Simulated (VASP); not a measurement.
# IrRu (P4/mmm) in VASP: single point with HSE06

Aim: the single point of IrRu with HSE06.

Program: VASP 6.6.1. These are calculated values, not measurements. Logs are shortened: lines on timing, memory, paths and dates and some standing lists are left out, and cuts for length are marked.

## (1) The cell of the first run

It takes space group P4/mmm (No. 123, tetragonal). The conventional cell has a = 2.758 Å, b = 2.758 Å, c = 3.900 Å, α = 90.00°, β = 90.00°, γ = 90.00°. Within 3.6 Å of Ru (site symmetry 4/mmm) lie 8 Ir at 2.76 Å and 4 Ru at 2.76 Å. Ir (site symmetry 4/mmm) has 8 Ru at 2.76 Å and 4 Ir at 2.76 Å within 3.6 Å.

## (2) Single point, HSE06

Input file POSCAR:

```
IrRu
1.0
    2.7576862800      0.0000000000      0.0000000000
    0.0000000000      2.7576862800      0.0000000000
    0.0000000000      0.0000000000      3.8997364100
Ru Ir
1 1
Direct
    0.0000000000      0.0000000000      0.0000000000
    0.5000000000      0.5000000000      0.5000000000
```

Input file INCAR.step1:

```
PREC     = Accurate       # precision mode
ENCUT    = 400            # plane-wave cutoff, eV
EDIFF    = 1E-5           # SCF threshold, eV
ISMEAR   = 1              # smearing method
SIGMA    = 0.1            # smearing width, eV
LREAL    = F              # projectors in reciprocal space
LASPH    = T              # aspherical terms in the spheres
NELM     = 120            # most SCF steps
ALGO     = Normal         # electronic algorithm
ISIF     = 2              # what is computed and relaxed
LWAVE    = T              # write WAVECAR
LCHARG   = F              # write CHGCAR
GGA      = PE             # functional
NBANDS   = 18             # bands
GGA_COMPAT= F
```

Input file INCAR.step2:

```
PREC     = Accurate       # precision mode
ENCUT    = 400            # plane-wave cutoff, eV
EDIFF    = 1E-6           # SCF threshold, eV
ISMEAR   = 1              # smearing method
SIGMA    = 0.1            # smearing width, eV
LREAL    = F              # projectors in reciprocal space
LASPH    = T              # aspherical terms in the spheres
NELM     = 120            # most SCF steps
ALGO     = Normal         # electronic algorithm
ISIF     = 2              # what is computed and relaxed
LWAVE    = F              # write WAVECAR
LCHARG   = F              # write CHGCAR
GGA      = PE             # functional
LHFCALC  = T              # exact exchange
HFSCREEN = 0.2079         # screening, 1/A
PRECFOCK = Normal       
ISTART   = 1            
NBANDS   = 18             # bands
GGA_COMPAT= F
```

Input file KPOINTS:

```
regular mesh
0
Gamma
  5 5 4
```

Potentials or basis: VASP PAW PBE potentials, release 64 (Ru_pv, Ir).

On the command line:

```bash
$ cat potpaw_PBE.64/Ru_pv/POTCAR potpaw_PBE.64/Ir/POTCAR > POTCAR
$ cp INCAR.step1 INCAR
$ mpirun -np 1 vasp_std > vasp.out
$ cp INCAR.step2 INCAR
$ mpirun -np 1 vasp_std > vasp.out
```

OUTCAR:

```text
PREC = Accurate
   ENCUT = 400
   EDIFF = 1E-6
   ISMEAR = 1
   LREAL = F
   LASPH = T
   NELM = 120
   ISIF = 2
   GGA = PE
   LHFCALC = T
   HFSCREEN = 0.2079
   PRECFOCK = Normal
   ISTART = 1

 ion  position               nearest neighbor table
   1  0.000  0.000  0.000-   2 2.76   2 2.76   2 2.76   2 2.76   2 2.76   2 2.76   2 2.76   2 2.76

   2  0.500  0.500  0.500-   1 2.76   1 2.76   1 2.76   1 2.76   1 2.76   1 2.76   1 2.76   1 2.76

  LATTYP: Found a simple tetragonal cell.
 ALAT       =     2.7576862800
 C/A-ratio  =     1.4141334489

  Lattice vectors:

 A1 = (   2.7576862800,   0.0000000000,   0.0000000000)
 A2 = (   0.0000000000,   2.7576862800,   0.0000000000)
 A3 = (   0.0000000000,   0.0000000000,   3.8997364100)

Analysis of symmetry for initial positions (statically):
=====================================================================
 Subroutine PRICEL returns:
 Original cell was already a primitive cell.

 Routine SETGRP: Setting up the symmetry group for a
 simple tetragonal supercell.

 Subroutine GETGRP returns: Found 16 space group operations
 (whereof 16 operations were pure point group operations)
 out of a pool of 16 trial point group operations.

The static configuration has the point symmetry D_4h.

Analysis of symmetry for dynamics (positions and initial velocities):
=====================================================================
 Subroutine PRICEL returns:
 Original cell was already a primitive cell.

 Routine SETGRP: Setting up the symmetry group for a
 simple tetragonal supercell.

 Subroutine GETGRP returns: Found 16 space group operations
 (whereof 16 operations were pure point group operations)
 out of a pool of 16 trial point group operations.

The dynamic configuration has the point symmetry D_4h.

 Subroutine INISYM returns: Found 16 space group operations
 (whereof 16 operations are pure point group operations),
 and found     1 'primitive' translations

----------------------------------------------------------------------------------------

                                     Primitive cell

  volume of cell :      29.6568

  direct lattice vectors                    reciprocal lattice vectors
     2.757686280  0.000000000  0.000000000     0.362622829  0.000000000  0.000000000
     0.000000000  2.757686280  0.000000000     0.000000000  0.362622829  0.000000000
     0.000000000  0.000000000  3.899736410     0.000000000  0.000000000  0.256427588

  length of vectors
     2.757686280  2.757686280  3.899736410     0.362622829  0.362622829  0.256427588

  position of ions in fractional coordinates (direct lattice)
     0.000000000  0.000000000  0.000000000
     0.500000000  0.500000000  0.500000000

  ion indices of the primitive-cell ions
   primitive index   ion index
                 1           1
                 2           2

----------------------------------------------------------------------------------------

 KPOINTS: regular mesh

Automatic generation of k-mesh.
 Grid dimensions read from file:
 generate k-points for:    5    5    4

 Generating k-lattice:

  Cartesian coordinates                     Fractional coordinates (reciprocal lattice)
     0.072524566  0.000000000  0.000000000     0.200000000  0.000000000  0.000000000
     0.000000000  0.072524566  0.000000000     0.000000000  0.200000000  0.000000000
     0.000000000  0.000000000  0.064106897     0.000000000  0.000000000  0.250000000

  Length of vectors
     0.072524566  0.072524566  0.064106897

  Shift w.r.t. Gamma in fractional coordinates (k-lattice)
     0.000000000  0.000000000  0.000000000

 Subroutine IBZKPT returns following result:
 ===========================================

 Found     18 irreducible k-points:

 Following reciprocal coordinates:
            Coordinates               Weight
  0.000000  0.000000  0.000000      1.000000
  0.200000  0.000000  0.000000      4.000000
  0.400000  0.000000  0.000000      4.000000
  0.200000  0.200000  0.000000      4.000000
  0.400000  0.200000  0.000000      8.000000
  0.400000  0.400000  0.000000      4.000000
[... 10 lines left out ...]
  0.400000  0.200000  0.500000      8.000000
  0.400000  0.400000  0.500000      4.000000
   k-points           NKPTS =     18   k-points in BZ     NKDIM =    100   number of bands    NBANDS=     18
   number of dos      NEDOS =    301   number of ions     NIONS =      2
   total plane-waves  NPLWV =   9072
   dimension x,y,z NGX =    18 NGY =   18 NGZ =   28
   dimension x,y,z NGXF=    36 NGYF=   36 NGZF=   56
   ions per type =               1   1
   NGX,Y,Z   is equivalent  to a cutoff of  10.85, 10.85, 11.94 a.u.
   NGXF,Y,Z  is equivalent  to a cutoff of  21.70, 21.70, 23.87 a.u.
 SYSTEM =  unknown system
   PREC   = accura    normal or accurate (medium, high low for compatibility)
   ISTART =      1    job   : 0-new  1-cont  2-samecut
   ICHARG =      0    charge: 1-file 2-atom 10-const
   ISPIN  =      1    spin polarized calculation?
   LNONCOLLINEAR =      F non collinear calculations
   LSORBIT =      F    spin-orbit coupling
   LASPH  =      T    aspherical Exc in radial PAW
   ENCUT  =  400.0 eV  29.40 Ry    5.42 a.u.   4.50  4.50  6.36*2*pi/ulx,y,z
   NELM   =    120;   NELMIN=  2; NELMDL=  0     # of ELM steps
   EDIFF  = 0.1E-05   stopping-criterion for ELM
   LREAL  =      F    real-space projection
   EDIFFG = 0.1E-04   stopping-criterion for IOM
   NSW    =      0    number of steps for IOM
   IBRION =     -1    ionic relax: 0-MD 1-quasi-New 2-CG
   NFREE  =      0    steps in history (QN), initial steepest desc. (CG)
   ISIF   =      2    stress and relaxation
   ISYM   =      3    0-nonsym 1-usesym 2-fastsym
   POTIM  = 0.5000    time-step for ionic-motion
   TEBEG  =    0.0;   TEEND  =   0.0 temperature during run
   PSTRESS=    0.0 pullay stress
   NELECT =      23.0000    total number of electrons
   NUPDOWN=      -1.0000    fix difference up-down
   EMIN   =  10.00;   EMAX   =-10.00  energy-range for DOS
   EFERMI =   0.00;   METHOD = LEGACY
   ISMEAR =     1;   SIGMA  =   0.10  broadening in eV -4-tet -1-fermi 0-gaus
   EFERMI_NEDOS =   21; number of points for ismear=-14 and -15
   IALGO  =     38    algorithm
   IMIX   =      1    mixing-type and parameters
     AMIX     =   0.40;   BMIX     =  1.00
     AMIX_MAG =   1.60;   BMIX_MAG =  1.00
  volume/ion in A,a.u.               =      14.83       100.07
  Fermi-wavevector in a.u.,A,eV,Ry     =   1.504097  2.842331 30.780558  2.262307
  Thomas-Fermi vector in A             =   2.615121
   LORBIT       =      0    0 simple, 1 ext, 2 COOP (PROOUT), +10 PAW based schemes
   GGA     = PE    functional components
   LHFCALC =     T    Hartree Fock is set to
   PRECFOCK=normal    Normal, Fast or Accurate (Low or Medium for compatibility)
   ENCUT4O =  -1.0   cutoff for four orbital integrals eV
   NKREDX  =     1    reduce k-point grid by
   NKREDY  =     1    reduce k-point grid by
   NKREDZ  =     1    reduce k-point grid by
   AEXX    =    0.2500 exact exchange contribution
   HFSCREEN=    0.2079 screening length (either q_TF or 0.3 A-1)
   HFSCREENC=   0.2079 screening length for correlation (either q_TF or 0.3 A-1)
   ENCUTFOCK=  -1.0 apply spherical cutoff to Coloumb kernel
   IVDW    =     0    specifies the selected vdW correction
   LEPSILON=     F    determine dielectric tensor
   LRPA    =     F    only Hartree local field effects (RPA)
 non-spin polarized calculation
 Methfessel and Paxton  Order N= 1 SIGMA  =   0.10
  energy-cutoff  :      400.00
  volume of cell :       29.66
 maximum number of plane-waves:       580
 NGX is ok and might be reduce to    18
  NGX = 14; NGY = 14; NGZ = 20

 number of electron      23.0000005 magnetization

 Free energy of the ion-electron system (eV)
  ---------------------------------------------------
  ext. energy  EPLUGINS =         0.00000000
  ---------------------------------------------------
  free energy    TOTEN  =       -20.94529503 eV

  energy without entropy =      -20.94637584  energy(sigma->0) =      -20.94565530

 E-fermi :  10.0649     XC(G=0): -11.1012

 val. band max:       10.0052578092   @ k =   0.4000   0.0000   0.2500
 cond. band min:      10.1953076300   @ k =   0.4000   0.4000   0.2500
 fundamental gap:      0.1900498208
 Fermi energy:        10.0648513250

 k-point     1 :       0.0000    0.0000    0.0000
  band No.  band energies     occupation
      1     -36.0674      2.00000
      2     -35.6682      2.00000
      3     -35.6682      2.00000
      4      -0.0899      2.00000
      5       2.6048      2.00000
      6       3.0936      2.00000
[... 10 lines left out ...]
     17      23.3024      0.00000
     18      24.4820      0.00000

 k-point     2 :       0.2000    0.0000    0.0000
  band No.  band energies     occupation
      1     -36.0509      2.00000
      2     -35.8479      2.00000
      3     -35.6532      2.00000
      4       1.0642      2.00000
      5       3.2782      2.00000
      6       4.0029      2.00000
[... 10 lines left out ...]
     17      23.0026      0.00000
     18      24.5123      0.00000

 k-point     3 :       0.4000    0.0000    0.0000
  band No.  band energies     occupation
      1     -36.1323      2.00000
      2     -36.0248      2.00000
      3     -35.6295      2.00000
      4       3.3603      2.00000
      5       4.6622      2.00000
      6       5.2878      2.00000
[... 10 lines left out ...]
     17      22.6515      0.00000
     18      24.5118      0.00000

 k-point     4 :       0.2000    0.2000    0.0000
  band No.  band energies     occupation
      1     -36.0337      2.00000
      2     -35.8362      2.00000
      3     -35.8251      2.00000
      4       2.0767      2.00000
      5       3.9116      2.00000
      6       4.7493      2.00000
[... 10 lines left out ...]
     17      21.4461      0.00000
     18      24.1783      0.00000

 k-point     5 :       0.4000    0.2000    0.0000
  band No.  band energies     occupation
      1     -36.1118      2.00000
      2     -36.0062      2.00000
      3     -35.8031      2.00000
      4       3.5936      2.00000
      5       4.2418      2.00000
      6       4.3881      2.00000
[... 10 lines left out ...]
     17      22.6088      0.00000
     18      24.5115      0.00000

 k-point     6 :       0.4000    0.4000    0.0000
  band No.  band energies     occupation
      1     -36.0808      2.00000
      2     -36.0760      2.00000
      3     -35.9759      2.00000
      4       2.6866      2.00000
      5       3.0077      2.00000
      6       3.3909      2.00000
[... 181 lines left out ...]
 k-point    15 :       0.4000    0.0000    0.5000
  band No.  band energies     occupation
      1     -36.1256      2.00000
      2     -36.0300      2.00000
      3     -35.6283      2.00000
      4       2.4150      2.00000
      5       3.0614      2.00000
      6       6.0456      2.00000
[... 10 lines left out ...]
     17      21.0489      0.00000
     18      24.5141      0.00000

 k-point    16 :       0.2000    0.2000    0.5000
  band No.  band energies     occupation
      1     -36.0466      2.00000
      2     -35.8313      2.00000
      3     -35.8262      2.00000
      4       3.6669      2.00000
      5       4.6952      2.00000
      6       5.1152      2.00000
[... 10 lines left out ...]
     17      24.5013      0.00000
     18      24.9558      0.00000

 k-point    17 :       0.4000    0.2000    0.5000
  band No.  band energies     occupation
      1     -36.1073      2.00000
      2     -36.0118      2.00000
      3     -35.8021      2.00000
      4       3.6024      2.00000
      5       3.8682      2.00000
      6       5.2746      2.00000
[... 10 lines left out ...]
     17      21.0340      0.00000
     18      24.5141      0.00000

 k-point    18 :       0.4000    0.4000    0.5000
  band No.  band energies     occupation
      1     -36.0797      2.00000
      2     -36.0778      2.00000
      3     -35.9832      2.00000
      4       4.0346      2.00000
      5       4.7468      2.00000
      6       5.2841      2.00000
[... 10 lines left out ...]
     17      21.4662      0.00000
     18      22.0261      0.00000

------------------------ aborting loop because EDIFF is reached ----------------------------------------

  FORCE on cell =-STRESS in cart. coord.  units (eV):
  Direction    XX          YY          ZZ          XY          YZ          ZX
  --------------------------------------------------------------------------------------
  -------------------------------------------------------------------------------------
  Total       -5.0764079     -5.0764079     -4.4495097      0.0000000      0.0000000      0.0000000
  in kB     -274.2471519   -274.2471519   -240.3796903      0.0000000      0.0000000      0.0000000
  external PRESSURE =    -262.9579980 kB  Pullay stress =       0.0000000 kB

 VOLUME and BASIS-vectors are now :
 -----------------------------------------------------------------------------
  energy-cutoff  :      400.00
  volume of cell :       29.66
      direct lattice vectors                 reciprocal lattice vectors
     2.757686280  0.000000000  0.000000000     0.362622829  0.000000000  0.000000000
     0.000000000  2.757686280  0.000000000     0.000000000  0.362622829  0.000000000
     0.000000000  0.000000000  3.899736410     0.000000000  0.000000000  0.256427588

 POSITION                                       TOTAL-FORCE (eV/Angst)
 -----------------------------------------------------------------------------------
      0.00000      0.00000      0.00000         0.000000      0.000000      0.000000
      1.37884      1.37884      1.94987         0.000000      0.000000      0.000000
 -----------------------------------------------------------------------------------
    total drift:                               -0.000007      0.000010     -0.000000

  FREE ENERGIE OF THE ION-ELECTRON SYSTEM (eV)
  ---------------------------------------------------
  free  energy   TOTEN  =       -20.9452950296 eV

  energy  without entropy=      -20.9463758370  energy(sigma->0) =      -20.94565530
```

Run time: 21 min. Hardware: 1 thread of Oxide Virtual Turin-like, shared host; peak memory 0.21 GiB.

What came out:

* Free energy: -20.9453 eV
* Pressure: -26.3 GPa
* Band gap on the k mesh: zero (an odd number of electrons rules out a gap without spin polarisation)

Caveat: the k points lie up to 0.46 Å⁻¹ apart, too coarse for converged energies and pressures of a metal; the PAW data sets were made with another functional, which shifts forces and pressure a little; spin-orbit coupling is left out, which moves the levels of the heavy elements.

The gap in the log of VASP goes by the Fermi energy; the results here count the filled bands.